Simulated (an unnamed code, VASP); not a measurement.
## CrI3 (CrI3 monolayer) in two plane-wave programs

Aim: how closely do two programs agree when they are given the same cell, functional and k mesh? Of the first pair: The structure shown is the start of the unnamed-code relaxation below; VASP solves that cell, so the two are compared at the walk's first step.

Method: plane waves, with VASP 6.6.1 beside it; PBE with D3(BJ), in the unnamed code.

### Step 1. Set-up

The cell holds 8 atoms: 6 I and 2 Cr. Cell: a = 6.907 Å, b = 6.907 Å, c = 37.249 Å, α = 90.0°, β = 90.0°, γ = 120.0°. Vacuum lies along c.

### Step 2. The unnamed code: relaxation, PBE with D3(BJ)

The unnamed code runs on its PAW soft_1 files.

The two programs are compared at the cell with which this relaxation starts, whose forces are those of its first step.

input.yaml reads:

```yaml
crystal:
  lattice:
    - [6.90675, 0.0, 0.0]
    - [-3.453375, 5.9814209576, 0.0]
    - [0.0, 0.0, 37.2494780018]
  atoms:
    - { symbol: I, position: [0.64, 0.0, 0.4577245351] }
    - { symbol: I, position: [0.0, 0.64, 0.4577245351] }
    - { symbol: I, position: [0.36, 0.36, 0.4577245351] }
    - { symbol: Cr, position: [0.3333333333, 0.6666666667, 0.5], spin: 3.0 }
    - { symbol: Cr, position: [0.6666666667, 0.3333333333, 0.5], spin: 3.0 }
    - { symbol: I, position: [0.36, 0.0, 0.5422754649] }
    - { symbol: I, position: [0.0, 0.36, 0.5422754649] }
    - { symbol: I, position: [0.64, 0.64, 0.5422754649] }
  periodic: [true, true, false]
magnetization:
  spin_polarized: true
kpoints:
  mp_grid: { grid: [6, 6, 1] }
hamiltonian:
  xc: pbe
  dispersion: d3bj
  pseudopotentials: { kind: paw, paw: { folder: soft_1 } }
scf:
  occupations: { method: fermi_dirac, width: 0.05 }
  convergence: { dr2_threshold: 1.0e-09 }
relax:
  f_tol: 0.004
  max_steps: 90
  cell: {}
output:
  write_potential: true
  write_density: true
  volumetric_format: npy
```

On the command line:

```bash
$ dft run input.yaml --threads 4 --pin off --max-ram 12288MiB --backend cpu --events-out ev --progress --plain --runs-dir out
```

Numbers of over 12 decimals in the logs are rounded to 6 here.

The log of the run:

```text
Warning: relax.cell: scf.convergence.dr2_threshold = 1e-9 eV is looser than the 4.62671727011e-10 eV advised for a relaxation that steers and ends on the stress (1e-10 eV for each atom of the cell: 8, times the square of relax.cell.stress_2d_tol = 0.05 N/m over 13.1 Å (the atoms' height at the walk's start and 5 Å past either face), 3.802e-2 GPa, over a crystal's default 0.05). What an SCF threshold leaves in a stress goes as its square root, and in the free energy as the threshold itself, and one threshold admits the most on a small cell: [figures from the program's tests cut] Set scf.convergence.dr2_threshold to 4.62671727011e-10 eV or tighter. [rest of the remark cut]
Engine: dft, x86_64-unknown-linux-gnu
Pseudopotentials: kind: paw
Pseudopotential: I, paw, valence charge 17, recommended cutoff 420 eV (normal), soft_1/I.paw
Pseudopotential: Cr, paw, valence charge 14, recommended cutoff 420 eV (normal), soft_1/Cr.paw
Functional definition: PBE
  parameter kappa = 0.804
  parameter beta = 0.066725
  exchange = pbe_x(kappa = kappa, mu = beta*pi^2/3)
  correlation = pbe_c(beta = beta)
Crystal: 8 atoms, lattice volume = 1538.857 Å³
Basis set: ecut = 420 eV, 30125 PW (Γ), exchange–correlation on 96×96×500 points (8 copies of the dense FFT grid, shifted against one another)
Bands: 82, of which v1, the nominal top of the filled ones, is band 65 counted from 1 (64 counted from 0)
Symmetry: 12 space group operations
Space group: P-31m (ITA 162), of the structure as read, at distance tolerance 1.2e-4 Å
Magnetic group: BNS 162.73 (UNI 1303), of the structure as read, at distance tolerance 1.2e-4 Å
k-points: 7 of 36
Non-local potential: I, projectors of the file, l = 0: 2, l = 1: 2, l = 2: 2, l = 3: 1
Non-local potential: Cr, projectors of the file, l = 0: 3, l = 1: 2, l = 2: 3, l = 3: 1
PAW form: soft (Blöchl's): semilocal exchange-correlation on the pseudo side does not see the compensation charge
PAW one-centre angular grid: I, 590 points (default); XC on 64 Gauss nodes
PAW one-centre angular grid: Cr, 590 points (default); XC on 64 Gauss nodes
Initial density: superposition of atomic densities (neutral atoms: chi_scale 0, normalization atom)
Starting moments: Σ|m| = 6 μB on 2 of 8 sites
Initial wavefunctions: pseudopotential atomic-orbital guess
Functional: x = pbe(κ = 0.804, μ = 0.219515), c = pbe(β = 0.066725)
SCF iter   1: F=—  HF=-51839.579970 eV  |F-HF|=—  |Δ(HF+E_count)|=         —  Δρ=1.26e-2 (↑1.26e-2 ↓1.25e-2)  dr2=9.57e0  dr2_m=3.22e-1  M=6.000 μB ∫|m|=6.579 μB  β_m=0.30  ethr=3.10e-3  ⟨swp⟩=15.2  Hψ=6999  notcnv=0  defer=12
Mixer restart at iter 1: flushing history
preconditioner: auto → Resta (q_TF=auto, 1.807 Å⁻¹)  ε∞=1.6  [insulator: Δε(μ)=1.204 eV  Ē_g=8.877 eV  σ=0.050 eV  W_gap=1.00  n_scr=122 (ndim 8)  ℏωp=7.0 eV  f_vac=0.801  D(μ)=0.00/eV (n_scr^D=0)  ε∞_Penn≈1.6  vacuum switching on, ρ_ref=5.7e-3 e/Å³]
spin=Collinear: Resta preconditioning applied to the charge; magnetization (m = ρ↑ − ρ↓) channel mixes plain (no charge-response kernel on spin).
SCF iter   2: F=—  HF=-51839.167139 eV  |F-HF|=—  |Δ(HF+E_count)|=   4.13e-1  Δρ=8.19e-3 (↑8.19e-3 ↓4.82e-3)  dr2=6.79e-1  dr2_m=4.74e-1  M=6.000 μB ∫|m|=6.834 μB  β_m=0.30  ethr=3.10e-3  ⟨swp⟩=4.9  Hψ=3008  notcnv=0  defer=91
SCF iter   3: F=—  HF=-51839.058479 eV  |F-HF|=—  |Δ(HF+E_count)|=   1.09e-1  Δρ=4.95e-3 (↑4.95e-3 ↓4.39e-3)  dr2=2.02e-1  dr2_m=2.34e-1  M=6.000 μB ∫|m|=6.871 μB  β_m=0.53  ethr=5.23e-4  ⟨swp⟩=4.1  Hψ=2016  notcnv=0  defer=102
SCF iter   4: F=—  HF=-51839.179115 eV  |F-HF|=—  |Δ(HF+E_count)|=         —  Δρ=2.82e-3 (↑2.82e-3 ↓2.27e-3)  dr2=2.24e-1  dr2_m=7.24e-2  M=6.000 μB ∫|m|=7.158 μB  β_m=0.53  ethr=1.56e-4  ⟨swp⟩=3.9  Hψ=2642  notcnv=0  defer=102
SCF iter   5: F=—  HF=-51839.143634 eV  |F-HF|=—  |Δ(HF+E_count)|=   3.55e-2  Δρ=1.33e-3 (↑1.33e-3 ↓7.36e-4)  dr2=4.70e-2  dr2_m=1.21e-2  M=6.000 μB ∫|m|=7.202 μB  β_m=0.63  ethr=1.56e-4  ⟨swp⟩=3.0  Hψ=1723  notcnv=0  defer=99
SCF iter   6: F=—  HF=-51839.134190 eV  |F-HF|=—  |Δ(HF+E_count)|=   9.44e-3  Δρ=2.09e-4 (↑2.09e-4 ↓1.41e-4)  dr2=2.67e-3  dr2_m=2.96e-4  M=6.000 μB ∫|m|=7.214 μB  β_m=0.59  ethr=3.62e-5  ⟨swp⟩=3.6  Hψ=2170  notcnv=0  defer=99
SCF iter   7: F=—  HF=-51839.133639 eV  |F-HF|=—  |Δ(HF+E_count)|=   5.51e-4  Δρ=2.74e-5 (↑1.99e-5 ↓2.74e-5)  dr2=2.96e-5  dr2_m=3.29e-6  M=6.000 μB ∫|m|=7.217 μB  β_m=0.75  ethr=2.05e-6  ⟨swp⟩=3.9  Hψ=2295  notcnv=0  defer=99
[...]
WARN: The output density's exchange-correlation potential varies sharply where the density is thin. Do not read a vacuum level from v_tot or v_xc, or from such a field of the output density. On a cell that repeats whose density bears no net charge and no dipole along the vacuum's axis use v_es (v_loc + v_h of the components); under efield.dipole_correction with no amplitude use v_es + v_field, which holds any externa [...]
SCF converged after 8 iterations
Magnetization: 6.0000 μB (68.0000 up, 62.0000 down)
Absolute magnetization: 7.1719 μB (∫|ρ↑−ρ↓|, with the PAW one-centre terms)
Spin contamination: 0.1940 ħ² per cell (⟨S²⟩ above its minimum at these occupations)
Per-site moments (μB) at R_I (Å): [(-0.049482, 1.119933), (-0.049482, 1.119933), (-0.049482, 1.119933), (2.925462, 1.119933), (2.925462, 1.119933), (-0.049482, 1.119933), (-0.049482, 1.119933), (-0.049482, 1.119933)]
Free energy (F): -51839.159103 eV
Harris-Foulkes:  -51839.159103 eV  (|F-HF|=1.46e-11)
Internal energy: -51839.159100 eV  (E = F + TS)
E sigma→0 (E₀):  -51839.159102 eV
Entropy (-TS):   -0.000003 eV (-0.000 meV/atom)
Fermi energy:    -5.039572 eV
--- Per-component energies (eV) ---
  E_band       = -4421.506473
  E_kinetic    = 1553.424249
  E_local      = -304415.611188  (includes V_loc(G=0)·N_el)
  E_nonlocal   = 786.311512
  E_hartree    = 150564.449727
  E_xc         = -875.002804
  E_vxc        = -955.288161  (∫ρ·V_xc dr)
  E_paw        = -31145.861053  (= ΣΔE_a)
  E_vpaw       = -2519.228785  (= ΣTr[D̂ρ^β])
  E_aug_tail   = -0.013190  (compensation charges beyond the density's cutoff)
  E_ewald      = 131695.299973
  E_disp       = -2.156325  (pairwise vdW)
  E_smearing   = -0.000003  (= −TS)
  E_closure    = -0.000000  (closes the sum)
  Σ components = -51839.159103   (vs F -51839.159103, Δ=0.00e0)
--- Forces (eV/Å), atoms counted from 1 ---
  atom   1  I      0.00322800    -0.00000000     0.00263877
  atom   2  I     -0.00161400     0.00279553     0.00263877
  atom   3  I     -0.00161400    -0.00279553     0.00263877
  atom   4  Cr    -0.00000000     0.00000000     0.00000000
  atom   5  Cr     0.00000000    -0.00000000    -0.00000000
  atom   6  I     -0.00322800     0.00000000    -0.00263877
  atom   7  I      0.00161400    -0.00279553    -0.00263877
  atom   8  I      0.00161400     0.00279553    -0.00263877
  max |Σ_I F_I| component: 8.67e-19 eV/Å
--- 2D stress c σ (N/m, compression-positive) ---
        0.004267       0.000000      -0.000000
        0.000000       0.004267      -0.000000
       -0.000000      -0.000000       0.000000
  P = ½ c Tr σ = 0.0043 N/m
--- Band table (eV; the first three rows and the last of 14) ---
  k-point 0 ↑: bands = [... 61 lower, -6.3567, -6.3567, -6.3421, -6.1637, -6.1637, -5.6796, -5.6796, -4.3757, ... 13 higher]
  k-point 1 ↑: bands = [... 61 lower, -6.5700, -6.4001, -6.2805, -6.1587, -6.1486, -5.8229, -5.6717, -4.3726, ... 13 higher]
  k-point 2 ↑: bands = [... 61 lower, -6.4576, -6.3835, -6.2499, -6.1771, -6.1259, -5.9624, -5.7097, -4.3570, ... 13 higher]
  k-point 6 ↓: bands = [... 61 lower, -6.3223, -3.8130, -3.8130, -3.6834, -3.5464, -3.3373, -3.3373, -2.9849, ... 13 higher]
  the weakly bound empty levels are not read free of the cell's end (no_gap_told)
--- Relaxed structure (5 steps of the walk, 4 accepted, 1 SCFs on fresh bases) ---
  F+E_penalty+E_count = -51839.15910292 eV   max|allowed force component| = 3.228e-3 eV/Å   (the final SCF, on the basis selected at the relaxed cell)
  cell:  # Å, volume = 1507.4045 Å³
    - [6.835802, 0, 0]
    - [-3.417901, 5.919978, 0]
    - [0, 0, 37.2494780018]
  atoms:
    - { symbol: I, position: [0.648508, 0, 0.458009] }
    - { symbol: I, position: [0, 0.648508, 0.458009] }
    - { symbol: I, position: [0.351492, 0.351492, 0.458009] }
    - { symbol: Cr, position: [0.333333, 0.666667, 0.5] }
    - { symbol: Cr, position: [0.666667, 0.333333, 0.5] }
    - { symbol: I, position: [0.351492, 0, 0.541991] }
    - { symbol: I, position: [0, 0.351492, 0.541991] }
    - { symbol: I, position: [0.648508, 0.648508, 0.541991] }
```

It took 3 min on 4 threads of Intel Xeon Platinum 8259CL at 2.50GHz (Skylake/Cascade Lake), shared host; peak memory 3.6 GiB.

(Part 1 of 2 ends here.)

[Lines on the potential files, build, host, timing and source positions are cut from VASP's logs without a mark.]

[Logs are printed without paths, hosts, clocks, repeated set-up lines and the standing remarks that a program may print on its own settings, such as how far it seeks lower states.]

[Hosts, paths, dates, database ids (printed as entryN), source tags and the programs' standing remarks are cut or masked in the printed files.]

[VASP runs that did not converge can be left out without a line of their own.]
